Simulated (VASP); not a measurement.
These are PBE GGA, VASP's PBE PAW potentials (set 64) (plane waves; VASP) values and carry that method's errors.

The input files of a VASP run:

File KPOINTS:
```
Regular mesh
0
gamma
4 4 1
0 0 0
```

**POSCAR**
```
ZnO(110) slab
1
    5.3007135557     0.0000000000     0.0000000000
    0.0000000000     5.6943576625     0.0000000000
    0.0000000000     0.0000000000    25.0366364888
Zn O
12 12
Direct
  0.0249437861   0.8769172795   0.6543232535
  0.5249437861   0.6230827205   0.6543232535
  0.9975426727   0.4103512145   0.6008623921
  0.4975426727   0.0896487855   0.6008623921
  0.9970878448   0.9149984300   0.5315560977
  0.4970878448   0.5850015700   0.5315560977
  0.9970878448   0.4149984300   0.4684439023
  0.4970878448   0.0850015700   0.4684439023
  0.9975426727   0.9103512145   0.3991376079
  0.4975426727   0.5896487855   0.3991376079
  0.0249437861   0.3769172795   0.3456767465
  0.5249437861   0.1230827205   0.3456767465
  0.3736804291   0.9228964701   0.6645569576
  0.8736804291   0.5771035299   0.6645569576
  0.3759663414   0.4203771955   0.5984775489
  0.8759663414   0.0796228045   0.5984775489
  0.3767789260   0.9190138460   0.5336392619
  0.8767789260   0.5809861540   0.5336392619
  0.3767789260   0.4190138460   0.4663607381
  0.8767789260   0.0809861540   0.4663607381
  0.3759663414   0.9203771955   0.4015224511
  0.8759663414   0.5796228045   0.4015224511
  0.3736804291   0.4228964701   0.3354430424
  0.8736804291   0.0771035299   0.3354430424
```

INCAR:
```
! general
SYSTEM =ZnO(110) slab
PREC   =Normal
ENCUT  =450
LREAL  =Auto
LASPH  =T

! electronic loop
EDIFF  =1E-5   ! SCF stop (eV)
NELM   =100   ! most electronic steps
NELMIN =4
ALGO   =Normal   ! blocked Davidson
LMAXMIX=4   ! l cut-off of mixed one-centre charges

! smearing
ISMEAR =0   ! Gaussian
SIGMA  =0.05   ! width (eV)

! functional
GGA    =PE

! ions
IBRION =2   ! conjugate gradients
NSW    =120
ISIF   =2
EDIFFG =-0.03   ! ionic stop

! output
LWAVE  =T
LCHARG =F

! other
LDIPOL =T
IDIPOL =3
DIPOL  =0.5 0.5 0.5
```

POTCAR, in this order: Zn O (PBE.64 set). Program: vasp_std.

The run wrote:

File OSZICAR:
```
       N       E                     dE             d eps       ncg     rms          rms(c)
DAV:   1     0.211725573857E+04    0.21173E+04   -0.91343E+04  2346   0.161E+03
DAV:   2     0.326957865761E+03   -0.17903E+04   -0.16846E+04  2538   0.417E+02
DAV:   3    -0.894201451781E+02   -0.41638E+03   -0.40954E+03  2579   0.200E+02
DAV:   4    -0.124528969256E+03   -0.35109E+02   -0.34743E+02  2572   0.602E+01
DAV:   5    -0.125358999798E+03   -0.83003E+00   -0.82697E+00  2660   0.934E+00    0.361E+01
DAV:   6    -0.102503238653E+03    0.22856E+02   -0.83817E+01  3892   0.825E+01    0.211E+01
DAV:   7    -0.104298738789E+03   -0.17955E+01   -0.24471E+01  2516   0.210E+01    0.133E+01
DAV:   8    -0.104694150214E+03   -0.39541E+00   -0.10972E+01  3451   0.202E+01    0.648E+00
DAV:   9    -0.103836381782E+03    0.85777E+00   -0.29420E+00  3828   0.153E+01    0.176E+00
DAV:  10    -0.103876264400E+03   -0.39883E-01   -0.91127E-01  2484   0.300E+00    0.413E-01
DAV:  11    -0.103878400332E+03   -0.21359E-02   -0.14452E-02  3172   0.688E-01    0.261E-01
DAV:  12    -0.103880159423E+03   -0.17591E-02   -0.46343E-03  3332   0.477E-01    0.139E-01
DAV:  13    -0.103880332262E+03   -0.17284E-03   -0.25602E-03  2756   0.327E-01    0.694E-02
DAV:  14    -0.103880459494E+03   -0.12723E-03   -0.55456E-04  3204   0.182E-01    0.398E-02
DAV:  15    -0.103880589078E+03   -0.12958E-03   -0.10941E-04  2788   0.135E-01    0.322E-02
DAV:  16    -0.103880963255E+03   -0.37418E-03   -0.16591E-04  2924   0.916E-02    0.221E-02
DAV:  17    -0.103881380421E+03   -0.41717E-03   -0.12715E-04  2692   0.594E-02    0.257E-02
DAV:  18    -0.103881512402E+03   -0.13198E-03   -0.47422E-05  2316   0.846E-02    0.147E-02
DAV:  19    -0.103881710402E+03   -0.19800E-03   -0.32114E-05  1868   0.299E-02    0.859E-03
DAV:  20    -0.103881782468E+03   -0.72067E-04   -0.16225E-05  1620   0.372E-02    0.644E-03
DAV:  21    -0.103881823906E+03   -0.41437E-04   -0.86136E-06  1604   0.334E-02    0.808E-03
DAV:  22    -0.103881846204E+03   -0.22298E-04   -0.55428E-06  1659   0.126E-02    0.553E-03
DAV:  23    -0.103881856030E+03   -0.98254E-05   -0.26796E-06  1684   0.113E-02
   1 F= -.10388186E+03 E0= -.10388186E+03  d E =-.103882E+03
       N       E                     dE             d eps       ncg     rms          rms(c)
DAV:   1    -0.103881540490E+03    0.30571E-03   -0.20909E-01  2422   0.150E+00    0.101E-01
DAV:   2    -0.103882219404E+03   -0.67891E-03   -0.70335E-03  2508   0.305E-01    0.648E-02
DAV:   3    -0.103882212068E+03    0.73353E-05   -0.10645E-04  2732   0.618E-02    0.459E-02
DAV:   4    -0.103882206774E+03    0.52946E-05   -0.35012E-05  1908   0.140E-01
   2 F= -.10388221E+03 E0= -.10388221E+03  d E =-.350744E-03
```

### OUTCAR
```
------------------------ aborting loop because EDIFF is reached ----------------------------------------
  FORCE on cell =-STRESS in cart. coord.  units (eV):
  Direction    XX          YY          ZZ          XY          YZ          ZX
  --------------------------------------------------------------------------------------
  Total        1.6849835      0.0325885     -2.1165593      0.0000000      0.0000000      0.0000000
  in kB        3.5723268      0.0690908     -4.4873089      0.0000000      0.0000000      0.0000000
  external PRESSURE =      -0.2819638 kB  Pullay stress =       0.0000000 kB
  volume of cell :      755.71
      direct lattice vectors                 reciprocal lattice vectors
     5.300713556  0.000000000  0.000000000     0.188653846  0.000000000  0.000000000
     0.000000000  5.694357662  0.000000000     0.000000000  0.175612432  0.000000000
     0.000000000  0.000000000 25.036636489     0.000000000  0.000000000  0.039941467
 POSITION                                       TOTAL-FORCE (eV/Angst)
 -----------------------------------------------------------------------------------
      0.13097      4.99212     16.38192         0.013747      0.006582     -0.002178
      2.78133      3.54942     16.38192         0.013747     -0.006582     -0.002178
      5.28725      2.33661     15.04326        -0.005702     -0.000585     -0.000879
      2.63689      0.51057     15.04326        -0.005702      0.000585     -0.000879
      5.28544      5.20979     13.30847        -0.000774     -0.006750      0.007147
      2.63508      3.33174     13.30847        -0.000774      0.006750      0.007147
      5.28544      2.36261     11.72817        -0.000774     -0.006750     -0.007147
      2.63508      0.48456     11.72817        -0.000774      0.006750     -0.007147
      5.28725      5.18379      9.99337        -0.005702     -0.000585      0.000879
      2.63689      3.35775      9.99337        -0.005702      0.000585      0.000879
      0.13097      2.14494      8.65472         0.013747      0.006582      0.002178
      2.78133      0.70224      8.65472         0.013747     -0.006582      0.002178
      1.98261      5.25447     16.63837        -0.004684      0.003691      0.001106
      4.63297      3.28707     16.63837        -0.004684     -0.003691      0.001106
      1.99262      2.39285     14.98448        -0.000691     -0.009967      0.011260
      4.64297      0.45432     14.98448        -0.000691      0.009967      0.011260
      1.99716      5.23364     13.36022        -0.001897      0.009094     -0.010587
      4.64751      3.30789     13.36022        -0.001897     -0.009094     -0.010587
      1.99716      2.38646     11.67642        -0.001897      0.009094      0.010587
      4.64751      0.46071     11.67642        -0.001897     -0.009094      0.010587
      1.99262      5.24003     10.05216        -0.000691     -0.009967     -0.011260
      4.64297      3.30150     10.05216        -0.000691      0.009967     -0.011260
      1.98261      2.40729      8.39827        -0.004684      0.003691     -0.001106
      4.63297      0.43989      8.39827        -0.004684     -0.003691     -0.001106
 -----------------------------------------------------------------------------------
    total drift:                               -0.025732      0.000000     -0.000306
  FREE ENERGIE OF THE ION-ELECTRON SYSTEM (eV)
  ---------------------------------------------------
  free  energy   TOTEN  =      -103.8822067737 eV

  energy  without entropy=     -103.8822067737  energy(sigma->0) =     -103.88220677

 reached required accuracy - stopping structural energy minimisation
```
(Selected blocks of OUTCAR.)

CONTCAR:
```
ZnO(110) slab
   1.00000000000000
     5.3007135556999998    0.0000000000000000    0.0000000000000000
     0.0000000000000000    5.6943576624999999    0.0000000000000000
     0.0000000000000000    0.0000000000000000   25.0366364887999993
  Zn              O
    12    12
Direct
     0.0247077374031137    0.8766783722219182    0.6543177327739572
     0.5247077374031137    0.6233216277780818    0.6543177327739572
     0.9974603289911341    0.4103380932644377    0.6008500342566611
     0.4974603289911341    0.0896619067355623    0.6008500342566611
     0.9971183674919971    0.9149044583111601    0.5315598592107147
     0.4971183674919972    0.5850955416888399    0.5315598592107147
     0.9971183674919971    0.4149044583111600    0.4684401407892853
     0.4971183674919972    0.0850955416888400    0.4684401407892853
     0.9974603289911341    0.9103380932644377    0.3991499657433390
     0.4974603289911341    0.5896619067355623    0.3991499657433390
     0.0247077374031137    0.3766783722219182    0.3456822672260427
     0.5247077374031137    0.1233216277780817    0.3456822672260427
     0.3740271112192256    0.9227497285163649    0.6645607371171055
     0.8740271112192256    0.5772502714836351    0.6645607371171055
     0.3759149143792385    0.4202148835764480    0.5985021250180003
     0.8759149143792385    0.0797851164235519    0.5985021250180003
     0.3767715406152935    0.9190928122595330    0.5336266308373271
     0.8767715406152935    0.5809071877404670    0.5336266308373271
     0.3767715406152935    0.4190928122595330    0.4663733691626729
     0.8767715406152935    0.0809071877404670    0.4663733691626729
     0.3759149143792385    0.9202148835764481    0.4014978749819997
     0.8759149143792385    0.5797851164235519    0.4014978749819997
     0.3740271112192256    0.4227497285163649    0.3354392628828945
     0.8740271112192256    0.0772502714836351    0.3354392628828945
```

At this cut-off the stress carries a Pulay error, which pulls relaxed volumes low.

The cell is a thin slab with vacuum, built from ZnO (wurtzite): (110) face.
